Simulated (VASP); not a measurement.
Method: r2SCAN meta-GGA, VASP's PBE PAW potentials (set 64) (plane waves; VASP).

Gaps are without spin-orbit coupling.

Problem. Order these relaxed crystals by band gap, smallest first: ZnSe, F-43m (216); SiO2, P4_2/mnm (136); Al2O3, R-3c (167); Na2S, Fm-3m (225).

Solution. ZnSe, F-43m (216) (1.89 eV), Na2S, Fm-3m (225) (3.15 eV), SiO2, P4_2/mnm (136) (6.49 eV), Al2O3, R-3c (167) (7.18 eV)
